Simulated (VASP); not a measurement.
# Al2Cl: single point with PBE

Crystal: Al2Cl.

```
Al Cl
1.0
     0.00000    3.47558    3.47558
     3.47558    0.00000    3.47558
     3.47558    3.47558    0.00000
Al Cl
2 1
Cartesian
  1.7378 1.7378 1.7378
  5.2134 5.2134 5.2134
  0.0000 0.0000 0.0000
```

The cell was built by a generator and needn't be a form met in nature.

The cell isn't the ideal one: species swapped into the TbH2 type (Fm-3m, No. 225).

```json
{
 "Program": "VASP 6.6.1",
 "Task": "single point",
 "Functional": "PBE",
 "Potentials or basis": "VASP PAW PBE potentials, release 64 (Al, Cl)",
 "Cutoff": "520 eV",
 "k mesh": "12 × 12 × 12",
 "Occupations": "gaussian, width 0.1 eV",
 "Spin": "no spin polarisation",
 "Dipole correction": "no",
 "Further INCAR settings": "ALGO = Normal; EDIFF = 1e-07; NBANDS = 14"
}
```

```json
{
 "Pressure": "0.0 GPa",
 "Band gap on the k mesh": "none (metal or under the smearing width)"
}
```

Levels at points of the mesh, in eV from the Fermi level:
```tsv
k point	band 4	band 5	band 6	band 7	band 8	band 9
(0.00, 0.00, 0.00)	-4.84	-4.84	-0.81	0.24	0.24	0.24
(0.50, 0.00, 0.00)	-5.04	-4.26	-1.20	0.75	0.75	2.01
(0.50, 0.50, 0.00)	-5.39	-3.26	-1.63	-1.18	1.61	1.61
```

It took 38 s on 1 thread of Intel(R) Xeon(R) 6975P-C (Granite Rapids), on a shared host, peak memory 0.26 GiB.

Caveat: an odd number of electrons without spin polarisation forces a metal; a magnetic or distorted state may lie lower.
